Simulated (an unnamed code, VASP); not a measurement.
# Si (Si, zinc blende or diamond type, a = 5.47 A): VASP beside the unnamed code

Aim: how closely do two programs agree when they are given the same cell, functional and k mesh? The cell is taken from a series of runs on this material, whose earlier steps may have relaxed, scaled, displaced or heated it; both programs get it as it stands.

Main program and level: unnamed code; plane waves, with VASP 6.6.1 beside it; PBE.

## Step 1: Starting point

It takes space group Fd-3m (No. 227, cubic). The conventional cell has a = 5.470 Å, b = 5.470 Å, c = 5.470 Å, α = 90.00°, β = 90.00°, γ = 90.00°. Nearest to Si lie 4 Si at 2.37 Å.

As a file:

```cif
data_structure
_symmetry_space_group_name_H-M 'Fd-3m:1'
_symmetry_Int_Tables_number 227
_cell_length_a 5.4700
_cell_length_b 5.4700
_cell_length_c 5.4700
_cell_angle_alpha 90.000
_cell_angle_beta 90.000
_cell_angle_gamma 90.000
_cell_volume 163.67
loop_
_atom_site_label
_atom_site_type_symbol
_atom_site_symmetry_multiplicity
_atom_site_Wyckoff_symbol
_atom_site_fract_x
_atom_site_fract_y
_atom_site_fract_z
_atom_site_occupancy
Si1 Si 8 a 0.00000 0.00000 0.00000 1
```

## Step 2: VASP: single point, PBE

A single point takes one fixed geometry, so differences don't come from the geometry; what else differs is listed under the comparison.

Lines of VASP's logs that name or quote its potential files are left out.

INCAR

```
SYSTEM = Si
PREC = Accurate
ENCUT = 400
EDIFF = 1E-06
NELM = 120
ISMEAR = 0
SIGMA = 0.01
LREAL = .FALSE.
ALGO = Normal
GGA = PE
NBANDS = 14
LORBIT = 11
LWAVE = .FALSE.
LCHARG = .FALSE.
ISIF = 2
LASPH = .TRUE.
GGA_COMPAT = .FALSE.
EFERMI = MIDGAP
```

POSCAR

```
Si
1.0
    3.8678740931      0.0000000000      0.0000000000
    0.0000000000      3.8678740931      0.0000000000
    0.0000000000      0.0000000000      5.4700000000
Si
4
Direct
    1.0000000000      1.0000000000      1.0000000000
    0.5000000000      1.0000000000      0.2500000000
    0.5000000000      0.5000000000      0.5000000000
    1.0000000000      0.5000000000      0.7500000000
```

KPOINTS

```
Automatic mesh
0
Gamma
6 6 6
0 0 0
```

PAW data sets: Si (PBE family, release 64).

Started as:

```
> mpirun -np 1 vasp_std
```

Numbers of over 12 decimals in the logs are rounded to 6 here.

The program printed:

```text
[banner, memory and clock lines left out]
running    1 mpi-ranks, on    1 nodes
 distrk:  each k-point on    1 cores,    1 groups
 distr:  one band on    1 cores,    1 groups

 POSCAR found type information on POSCAR Si
 POSCAR found :  1 types and       4 ions
 LDA part: xc-table for (Slater+PW92), standard interpolation
 POSCAR, INCAR and KPOINTS ok, starting setup
 FFT: planning ... GRIDC
 FFT: planning ... GRID_SOFT
 FFT: planning ... GRID
 WAVECAR not read
 entering main loop
       N       E                     dE             d eps       ncg     rms          rms(c)
DAV:   1     0.200653223394E+02    0.20065E+02   -0.50628E+03  1120   0.731E+02
DAV:   2    -0.203881597915E+02   -0.40453E+02   -0.36824E+02  1510   0.117E+02
DAV:   3    -0.220002240070E+02   -0.16121E+01   -0.15982E+01  1480   0.218E+01
DAV:   4    -0.220209190269E+02   -0.20695E-01   -0.20688E-01  1306   0.327E+00
DAV:   5    -0.220213082991E+02   -0.38927E-03   -0.38924E-03  1444   0.406E-01    0.671E+00
DAV:   6    -0.217883366091E+02    0.23297E+00   -0.10506E-01  1240   0.165E+00    0.410E+00
DAV:   7    -0.216806022668E+02    0.10773E+00   -0.22323E-01  1282   0.251E+00    0.233E-01
DAV:   8    -0.216828644517E+02   -0.22622E-02   -0.12887E-02  1282   0.640E-01    0.964E-02
DAV:   9    -0.216833393018E+02   -0.47485E-03   -0.62792E-04  1384   0.162E-01    0.772E-02
DAV:  10    -0.216834339642E+02   -0.94662E-04   -0.14276E-04  1192   0.683E-02    0.183E-02
DAV:  11    -0.216834334528E+02    0.51142E-06   -0.18355E-06  1302   0.925E-03
   1 F= -.21683433E+02 E0= -.21683433E+02  d E =0.000000E+00
```

From OUTCAR (step 2):

```text
ion  position               nearest neighbor table
   1  0.000  0.000  0.000-   2 2.37   4 2.37   4 2.37   2 2.37
   2  0.500  0.000  0.250-   1 2.37   3 2.37   3 2.37   1 2.37
   3  0.500  0.500  0.500-   2 2.37   4 2.37   2 2.37   4 2.37
   4  0.000  0.500  0.750-   1 2.37   3 2.37   1 2.37   3 2.37

  LATTYP: Found a simple tetragonal cell.
 ALAT       =     3.8678740931
 C/A-ratio  =     1.4142135624

 Subroutine GETGRP returns: Found 16 space group operations
 (whereof  8 operations were pure point group operations)

The static configuration has the point symmetry D_2d.
 The point group associated with its full space group is D_4h.

 Found     40 irreducible k-points:

   k-points           NKPTS =     40   k-points in BZ     NKDIM =     40   number of bands    NBANDS=     14

   dimension x,y,z NGX =    28 NGY =   28 NGZ =   36
   dimension x,y,z NGXF=    56 NGYF=   56 NGZF=   72

   ENCUT  =  400.0 eV  29.40 Ry    5.42 a.u.   6.31  6.31  8.92*2*pi/ulx,y,z

   NELECT =      16.0000    total number of electrons

 k-points in reciprocal lattice and weights: Automatic mesh
   0.00000000  0.00000000  0.00000000       0.005
   0.16666667  0.00000000  0.00000000       0.019
   0.33333333  0.00000000  0.00000000       0.019
   0.50000000  0.00000000  0.00000000       0.009
   0.16666667  0.16666667  0.00000000       0.019
   0.33333333  0.16666667  0.00000000       0.037
   0.50000000  0.16666667  0.00000000       0.019
   0.33333333  0.33333333  0.00000000       0.019
   0.50000000  0.33333333  0.00000000       0.019
[...]
0.50000000  0.33333333  0.50000000       0.019
   0.50000000  0.50000000  0.50000000       0.005

 average (electrostatic) potential at core
       1 -83.4859       2 -83.4859       3 -83.4859       4 -83.4859

 E-fermi :   5.9169

 k-point     1 :       0.0000    0.0000    0.0000
  band No.  band energies     occupation
    ...
      4       2.8188      2.00000
      5       2.8188      2.00000
      6       5.6114      2.00000
      7       5.6118      2.00000
      8       5.6118      2.00000
      9       6.3636      0.00000
     10       6.3636      0.00000
     11       8.1675      0.00000
     12       8.1677      0.00000
     13       8.1677      0.00000
    ...

 k-point     2 :       0.1667    0.0000    0.0000
  band No.  band energies     occupation
    ...
      4       1.8572      2.00000
      5       3.0079      2.00000
      6       4.0224      2.00000
      7       4.7711      2.00000
      8       5.4944      2.00000
      9       6.5814      0.00000
     10       8.1605      0.00000
     11       8.4134      0.00000
     12       8.4735      0.00000
     13       8.5585      0.00000
    ...

 k-point     3 :       0.3333    0.0000    0.0000
  band No.  band energies     occupation
    ...
      4       1.3036      2.00000
      5       1.9150      2.00000
      6       3.2557      2.00000
      7       3.5437      2.00000
      8       5.0552      2.00000
      9       7.1992      0.00000
     10       8.5876      0.00000
     11       9.1476      0.00000
     12       9.4215      0.00000
     13      11.1916      0.00000
    ...

  Total        0.0172793      0.0172793     -0.1088023      0.0000000      0.0000000      0.0000000
  in kB        0.3383025      0.3383025     -2.1301821      0.0000000      0.0000000      0.0000000
  external PRESSURE =      -0.4845257 kB  Pullay stress =       0.0000000 kB

  energy-cutoff  :      400.00
  volume of cell :       81.83
      direct lattice vectors                 reciprocal lattice vectors
     3.867874093  0.000000000  0.000000000     0.258539957  0.000000000  0.000000000
     0.000000000  3.867874093  0.000000000     0.000000000  0.258539957  0.000000000
     0.000000000  0.000000000  5.470000000     0.000000000  0.000000000  0.182815356

 POSITION                                       TOTAL-FORCE (eV/Angst)
 -----------------------------------------------------------------------------------
      0.00000      0.00000      0.00000         0.000000      0.000000     -0.000000
      1.93394      0.00000      1.36750        -0.000000     -0.000000     -0.000000
      1.93394      1.93394      2.73500         0.000000      0.000000      0.000000
      0.00000      1.93394      4.10250        -0.000000     -0.000000     -0.000000
 -----------------------------------------------------------------------------------
    total drift:                               -0.000000      0.000000      0.000000

  FREE ENERGIE OF THE ION-ELECTRON SYSTEM (eV)
  ---------------------------------------------------
  free  energy   TOTEN  =       -21.6834334528 eV

  energy  without entropy=      -21.6834334528  energy(sigma->0) =      -21.68343345

 total charge
# of ion       s       p       d       tot
------------------------------------------
    1        0.750   0.928   0.000   1.679
    2        0.750   0.928   0.000   1.679
    3        0.750   0.928   0.000   1.679
    4        0.750   0.928   0.000   1.679
--------------------------------------------------
tot          3.001   3.714   0.000   6.714

[... 3 further parts left out ...]
```

The run ends at a pressure of -0.05 GPa.

## Step 3: unnamed code: single point, PBE

The unnamed code runs on its default PAW (the set named soft_2) files.

The same cell, functional and mesh now go to the unnamed code, which takes its cutoff from its data sets.

input.yaml

```yaml
crystal:
  lattice:
    - [3.8678740931, 0.0, 0.0]
    - [0.0, 3.8678740931, 0.0]
    - [0.0, 0.0, 5.47]
  atoms:
    - { symbol: Si, position: [0.0, 0.0, 0.0] }
    - { symbol: Si, position: [0.5, 0.0, 0.25] }
    - { symbol: Si, position: [0.5, 0.5, 0.5] }
    - { symbol: Si, position: [0.0, 0.5, 0.75] }
kpoints:
  mp_grid: { grid: [6, 6, 6] }
hamiltonian:
  xc: pbe
scf:
  occupations: { method: fixed }
  convergence: { dr2_threshold: 1.0e-09 }
output:
  transmission:
    leads: [[0, 0]]
    kpoints: [[0, 0], [0.5, 0], [0.5, 0.5], [0.25, 0]]
    e_range: [-1.92, 4.48]
    de: 0.16
```

Started as:

```
> dft run input.yaml --threads 2 --pin off --max-ram 4096MiB --backend cpu --events-out ev --progress --plain --runs-dir out
```

The program printed:

```text
Engine: dft, aarch64-unknown-linux-gnu
Pseudopotentials: kind: paw
Pseudopotential: Si, paw, valence charge 4, recommended cutoff 420 eV (normal), Si.paw
Functional definition: PBE
  parameter kappa = 0.804
  parameter beta = 0.066725
  exchange = pbe_x(kappa = kappa, mu = beta*pi^2/3)
  correlation = pbe_c(beta = beta)
Crystal: 4 atoms, lattice volume = 81.834 Å³
Basis set: ecut = 420 eV, 1611 PW (Γ)
Bands: 12, of which v1, the nominal top of the filled ones, is band 8 counted from 1 (7 counted from 0)
Symmetry: 32 space group operations
Space group: Fd-3m (ITA 227), of the structure as read, at distance tolerance 4.3e-5 Å
k-points: 40 of 216
Non-local potential: Si, projectors of the file, l = 0: 2, l = 1: 2, l = 2: 2
PAW form: soft (Blöchl's): semilocal exchange-correlation on the pseudo side does not see the compensation charge
PAW one-centre angular grid: Si, 110 points (default); XC on 64 Gauss nodes
Initial density: superposition of atomic densities (neutral atoms: chi_scale 0, normalization atom), corrected by the library's trained network
Initial wavefunctions: pseudopotential atomic-orbital guess
Functional: x = pbe(κ = 0.804, μ = 0.219515), c = pbe(β = 0.066725)
SCF iter   1: F=—  HF=-2543.224033 eV  |F-HF|=—  |Δ(HF+E_count)|=         —  Δρ=1.18e-3  dr2=6.86e-4  ethr=1.77e-3  ⟨swp⟩=4.3  Hψ=2794  notcnv=0  defer=67
preconditioner: auto → none  [insulator: Δε(μ)=0.607 eV  Ē_g=7.847 eV  n_scr=14 (ndim 8)  ℏωp=16.4 eV  f_vac=0.000  ε∞_Penn≈5.4]
SCF iter   2: F=—  HF=-2543.224676 eV  |F-HF|=—  |Δ(HF+E_count)|=   6.43e-4  Δρ=5.24e-4  dr2=1.27e-4  ethr=4.29e-6  ⟨swp⟩=2.2  Hψ=1173  notcnv=0  defer=71
SCF iter   3: F=—  HF=-2543.224768 eV  |F-HF|=—  |Δ(HF+E_count)|=   9.22e-5  Δρ=6.72e-5  dr2=2.38e-6  ethr=7.93e-7  ⟨swp⟩=2.1  Hψ=811  notcnv=0  defer=63
SCF iter   4: F=—  HF=-2543.224773 eV  |F-HF|=—  |Δ(HF+E_count)|=   4.22e-6  Δρ=1.09e-5  dr2=5.59e-8  ethr=1.49e-8  ⟨swp⟩=2.0  Hψ=800  notcnv=0  defer=30
SCF iter   5: F=—  HF=-2543.224769 eV  |F-HF|=—  |Δ(HF+E_count)|=   3.67e-6  Δρ=7.54e-7  dr2=2.22e-10  ethr=3.49e-10  ⟨swp⟩=2.2  Hψ=796  notcnv=0
SCF iter   6: F=-2543.224769 eV  HF=-2543.224769 eV  |F-HF|=9.09e-13  |Δ(HF+E_count)|=  5.71e-10  Δρ=9.47e-8  dr2=5.67e-12  ethr=1.39e-12  ⟨swp⟩=2.9  Hψ=2257  notcnv=0
SCF 1 converged in 6 iterations: F = -2543.224769 eV  dr2 = 5.67e-12
  greatest PAW one-centre occupation: 0.632 electrons in one spin orbital (limit 2), on the Si atom at site 3 (counted from 0), in its partial waves of l = 0
transmission: 9 of 36 steps passed
transmission: 18 of 36 steps passed
transmission: 27 of 36 steps passed
transmission: 36 of 36 steps passed
SCF converged after 6 iterations
Free energy (F): -2543.224769 eV
Harris-Foulkes:  -2543.224769 eV  (|F-HF|=9.09e-13)
Internal energy: -2543.224769 eV  (E = F + TS)
E sigma→0 (E₀):  -2543.224769 eV
Fermi energy:    6.006912 eV
--- Per-component energies (eV) ---
  E_band       = 16.091078
  E_kinetic    = 160.345772
  E_local      = -112.340925  (includes V_loc(G=0)·N_el)
  E_nonlocal   = 103.484034
  E_hartree    = 30.389392
  E_xc         = -220.249032
  E_vxc        = -186.315445  (∫ρ·V_xc dr)
  E_paw        = -2051.074250  (= ΣΔE_a)
  E_vpaw       = -9.861148  (= ΣTr[D̂ρ^β])
  E_aug_tail   = 0.000026  (compensation charges beyond the density's cutoff)
  E_ewald      = -453.779786
  E_smearing   = -0.000000  (= −TS)
  E_closure    = 0.000000  (closes the sum)
  Σ components = -2543.224769   (vs F -2543.224769, Δ=0.00e0)
--- Band table (eV; the first three rows and the last of 40) ---
  k-point 0: bands = [... 4 lower, 3.2118, 6.0065, 6.0069, 6.0069, 6.7566, 6.7566, 8.5574, 8.5577]
  k-point 1: bands = [... 4 lower, 3.3195, 5.2955, 5.5880, 5.5880, 6.6147, 7.2208, 8.2888, 9.1231]
  k-point 2: bands = [... 4 lower, 3.6390, 3.9495, 4.8412, 4.8412, 6.7623, 7.7165, 8.0261, 10.2086]
  k-point 39: bands = [... 4 lower, 2.2460, 2.2460, 2.2460, 2.2460, 10.2754, 10.2754, 10.2754, 10.2754]
--- Transmission ---
  basis      : 137 plane waves across, 9 finite elements along
  points     : 4, as listed
  energies   : 41 from -1.920000 to 4.480000 eV about the Fermi level, 0.160000 eV apart; the leads are filled to 0.303900 eV, and channels, transmission and decay are at 0.320000 eV
  crystal 0  : Si4, at the sites [0, 0], period 5.4700 Å: whole cells are its period
    offset         : up to 0.0000 Å between an atom of the period and one for which it stands
    channels       : 0.000000e0 a spin
    conductance    : none, the energies end too early or step too widely for 300 K: set another output.transmission.e_range or a lower de, or, where they end at an eighth of basis.ecutwfc, a higher one
    slowest decay  : 0.1090 /Å at (0.0000, 0.0000)
```

Run time: 22 s. Hardware: 2 threads of Arm Neoverse V2, shared host; peak memory 0.4 GiB.

## Step 4: Side by side

Known differences besides the potentials themselves: fixed occupations in the unnamed code, narrow Gaussian smearing in VASP; the cutoff is 420 eV in the unnamed code and 400 eV in VASP. Total energies have different zeros and are not compared.

Both answers:

```tsv
quantity	unnamed code	VASP	difference
gap on the k mesh (eV)	0.608	0.610	-0.002
```

A gap on the mesh is an upper bound, since the band edges may lie between its points.

## Step 5: Results

| Quantity | Value |
| --- | --- |
| difference in gap on the k mesh (single point, PBE) | -0.0025 eV |

What this shows: The difference in gap on the k mesh is -0.0025 eV (single point, PBE), within the 0.08 eV picked in this series as the mark of a large difference. Such differences can come from data sets, numerical settings and the points named under the comparisons, not from the functional's error against experiment.

[Lines on the potential files, build, host, timing and source positions are cut from VASP's logs without a mark.]

[Logs are printed without paths, hosts, clocks, repeated set-up lines and the standing remarks that a program may print on its own settings, such as how far it seeks lower states.]

[Hosts, paths, dates, database ids (printed as entryN), source tags and the programs' standing remarks are cut or masked in the printed files.]

[VASP runs that did not converge can be left out without a line of their own.]
